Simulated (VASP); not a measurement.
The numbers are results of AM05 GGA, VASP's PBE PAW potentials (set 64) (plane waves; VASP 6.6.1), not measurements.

VASP input:

### INCAR
```
ALGO = Normal
EDIFF = 1E-6
EDIFFG = -0.02
ENCUT = 520
GGA = AM
IBRION = 2
ISIF = 3
ISMEAR = 0
LASPH = T
LCHARG = F
LREAL = F
LWAVE = F
NELM = 100
NSW = 60
PREC = Accurate
SIGMA = 0.05
SYSTEM = Li2S
```

### POSCAR
```
Li2S
1
   -0.0000000000     2.8498029653     2.8498029653
    2.8498029653     0.0000000000     2.8498029653
    2.8498029653     2.8498029653    -0.0000000000
Li S
2 1
Direct
  0.2500000000   0.2500000000   0.2500000000
  0.7500000000   0.7500000000   0.7500000000
  1.0000000000   0.0000000000   1.0000000000
```

File KPOINTS:
```
kpoints
0
gamma
 6 6 6
```

POTCAR, in this order: Li_sv S (PBE.64 set). Program: vasp_std.

What VASP printed:

File OSZICAR:
```
       N       E                     dE             d eps       ncg     rms          rms(c)
DAV:   1     0.376912071749E+02    0.37691E+02   -0.56694E+03   320   0.120E+03
DAV:   2    -0.586126313976E+01   -0.43552E+02   -0.41534E+02   394   0.191E+02
DAV:   3    -0.119903925504E+02   -0.61291E+01   -0.61118E+01   556   0.554E+01
DAV:   4    -0.121858121414E+02   -0.19542E+00   -0.19524E+00   482   0.127E+01
DAV:   5    -0.121907865551E+02   -0.49744E-02   -0.49736E-02   494   0.162E+00    0.372E+00
DAV:   6    -0.119205814332E+02    0.27021E+00   -0.58977E-01   344   0.358E+00    0.272E+00
DAV:   7    -0.119100427428E+02    0.10539E-01   -0.17928E-01   446   0.223E+00    0.153E+00
DAV:   8    -0.119234939986E+02   -0.13451E-01   -0.40649E-02   418   0.144E+00    0.473E-01
DAV:   9    -0.119230608607E+02    0.43314E-03   -0.24306E-03   454   0.326E-01    0.221E-01
DAV:  10    -0.119240950248E+02   -0.10342E-02   -0.29749E-03   352   0.345E-01    0.184E-01
DAV:  11    -0.119240755340E+02    0.19491E-04   -0.12789E-04   388   0.972E-02    0.682E-02
DAV:  12    -0.119240836500E+02   -0.81160E-05   -0.27579E-05   368   0.406E-02    0.158E-02
DAV:  13    -0.119240843768E+02   -0.72676E-06   -0.91840E-06   438   0.199E-02
   1 F= -.11924084E+02 E0= -.11924084E+02  d E =-.119241E+02
       N       E                     dE             d eps       ncg     rms          rms(c)
DAV:   1    -0.119251802915E+02   -0.10966E-02   -0.14972E-02   328   0.903E-01    0.210E-01
DAV:   2    -0.119245414432E+02    0.63885E-03   -0.26022E-03   406   0.369E-01    0.937E-02
DAV:   3    -0.119244402708E+02    0.10117E-03   -0.36241E-04   352   0.122E-01    0.520E-02
DAV:   4    -0.119244340094E+02    0.62614E-05   -0.20501E-05   540   0.344E-02    0.221E-02
DAV:   5    -0.119244341262E+02   -0.11681E-06   -0.52165E-06   554   0.175E-02
   2 F= -.11924434E+02 E0= -.11924434E+02  d E =-.349749E-03
```

File OUTCAR:
```
------------------------ aborting loop because EDIFF is reached ----------------------------------------
  FORCE on cell =-STRESS in cart. coord.  units (eV):
  Direction    XX          YY          ZZ          XY          YZ          ZX
  --------------------------------------------------------------------------------------
  Total       -0.0427679     -0.0427679     -0.0427679     -0.0000000      0.0000000     -0.0000000
  in kB       -1.4873355     -1.4873355     -1.4873355     -0.0000000      0.0000000     -0.0000000
  external PRESSURE =      -1.4873355 kB  Pullay stress =       0.0000000 kB
  volume of cell :       46.07
      direct lattice vectors                 reciprocal lattice vectors
     0.000000000  2.845311963  2.845311963    -0.175727655  0.175727655  0.175727655
     2.845311963 -0.000000000  2.845311963     0.175727655 -0.175727655  0.175727655
     2.845311963  2.845311963  0.000000000     0.175727655  0.175727655 -0.175727655
 POSITION                                       TOTAL-FORCE (eV/Angst)
 -----------------------------------------------------------------------------------
      1.42266      1.42266      1.42266         0.000000      0.000000      0.000000
      4.26797      4.26797      4.26797        -0.000000     -0.000000     -0.000000
      2.84531     -0.00000      2.84531        -0.000000     -0.000000      0.000000
 -----------------------------------------------------------------------------------
    total drift:                                0.000000     -0.000000      0.000000
  FREE ENERGIE OF THE ION-ELECTRON SYSTEM (eV)
  ---------------------------------------------------
  free  energy   TOTEN  =       -11.9244341262 eV

  energy  without entropy=      -11.9244341262  energy(sigma->0) =      -11.92443413

 reached required accuracy - stopping structural energy minimisation
```
(Selected blocks of OUTCAR.)

**CONTCAR**
```
Li2S
   1.00000000000000
     0.0000000000000000    2.8453119629839794    2.8453119629839794
     2.8453119629839794   -0.0000000000000000    2.8453119629839794
     2.8453119629839794    2.8453119629839794    0.0000000000000000
  Li              S
     2     1
Direct
     0.2500000000000000    0.2500000000000000    0.2500000000000000
     0.7500000000000000    0.7500000000000000    0.7500000000000000
     0.0000000000000000    1.0000000000000000    0.0000000000000000
```

### OUTCAR
```
 val. band max:        1.5145962276   @ k =   0.0000   0.0000   0.0000

 cond. band min:       4.8465086273   @ k =   0.5000   0.5000   0.0000


 Fermi energy:         1.7666399639

 k-point     1 :       0.0000    0.0000    0.0000
  band No.  band energies     occupation
      1     -41.7941      2.00000
      2     -41.7469      2.00000
      3      -9.4773      2.00000
      4       1.5146      2.00000
      5       1.5146      2.00000
      6       1.5146      2.00000
      7       5.7857      0.00000
      8       7.7102      0.00000
      9       7.7102      0.00000
     10       7.7102      0.00000

 k-point     2 :       0.1667    0.0000    0.0000
  band No.  band energies     occupation
      1     -41.7907      2.00000
      2     -41.7499      2.00000
      3      -9.3784      2.00000
      4       0.5539      2.00000
      5       1.3661      2.00000
      6       1.3661      2.00000
      7       6.4455      0.00000
      8       8.0854      0.00000
      9       8.0855      0.00000
     10       8.3270      0.00000

 k-point     3 :       0.3333    0.0000    0.0000
  band No.  band energies     occupation
      1     -41.7814      2.00000
      2     -41.7580      2.00000
      3      -9.1604      2.00000
      4      -0.8176      2.00000
      5       1.1121      2.00000
      6       1.1121      2.00000
      7       7.2620      0.00000
      8       8.2330      0.00000
      9       8.2331      0.00000
     10       9.4467      0.00000

 k-point     4 :       0.5000    0.0000    0.0000
  band No.  band energies     occupation
      1     -41.7695      2.00000
      2     -41.7694      2.00000
      3      -9.0390      2.00000
      4      -1.3848      2.00000
      5       1.0014      2.00000
      6       1.0014      2.00000
      7       7.6368      0.00000
      8       8.0517      0.00000
      9       8.0517      0.00000
     10       9.8948      0.00000

 k-point     5 :       0.1667    0.1667    0.0000
...
```

The compound is Li2S in the antifluorite structure. This run relaxes it. Symmetry was kept, so distortions that lower it aren't found. The start is the result of an earlier pass.
